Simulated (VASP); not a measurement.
Input:

```yaml
crystal:
  lattice:
    - [1.21215, -2.09950, 0.00000]
    - [1.21215, 2.09950, 0.00000]
    - [0.00000, 0.00000, 3.90891]
  atoms:
    - { symbol: Co, position: [0.33333, 0.66667, 0.25000], spin: 1.5 }
    - { symbol: Co, position: [0.66667, 0.33333, 0.75000], spin: 1.5 }
```

All values below come from LDA (Ceperley-Alder, Perdew-Zunger), VASP's LDA PAW potentials (set 64) (plane waves; VASP 6.6.1). Run with 480 eV cut-off, 24×24×12 Γ-centred mesh, first-order Methfessel-Paxton smearing of 0.10 eV, potentials Co.

Each row applies one change to this cell, which was relaxed at other settings and keeps the small stress of the first row; at a fixed cut-off the stress holds a Pulay part, so it need not integrate to ΔE exactly. Stress is in GPa, positive when the cell is compressed.

```
change                             ΔE (meV/atom)    σxx    σyy     σzz  largest shear component, with its sign (GPa)  largest force (eV/Å)  moment (μB)
---------------------------------  -------------  -----  -----  ------  --------------------------------------------  --------------------  -----------
none                                         0.0   0.63   0.63    0.47                                          0.00                 0.000         2.98
uniaxial strain of +0.5 % along z            0.2  -0.12  -0.12   -2.07                                          0.00                 0.000         2.99
uniaxial strain of -0.5 % along z            0.6   1.43   1.43    3.11                                          0.00                 0.000         2.97
uniaxial strain of +1.0 % along z            1.3  -0.84  -0.84   -4.51                                          0.00                 0.000         3.00
uniaxial strain of -1.0 % along z            1.9   2.27   2.27    5.85                                          0.00                 0.000         2.96
uniaxial strain of +1.5 % along z            3.0  -1.53  -1.53   -6.86                                          0.00                 0.000         3.01
uniaxial strain of -1.5 % along z            4.2   3.15   3.15    8.71                                          0.00                 0.000         2.95
uniaxial strain of +2.0 % along z            5.5  -2.20  -2.20   -9.14                                          0.00                 0.000         3.02
uniaxial strain of -2.0 % along z            7.3   4.08   4.08   11.67                                          0.00                 0.000         2.95
uniaxial strain of +2.5 % along z            8.7  -2.85  -2.85  -11.35                                          0.00                 0.000         3.03
uniaxial strain of -2.5 % along z           11.4   5.05   5.05   14.74                                          0.00                 0.000         2.94
uniaxial strain of +3.0 % along z           12.5  -3.48  -3.48  -13.48                                          0.00                 0.000         3.03
uniaxial strain of -3.0 % along z           16.4   6.07   6.07   17.87                                          0.00                 0.000         2.93
```

Failed runs are left out, and for metals the shear rows, which the mesh's noise covers.

The compound is Co in the hcp structure. The spin order is the one that the start imposed; others were not tried in this run.
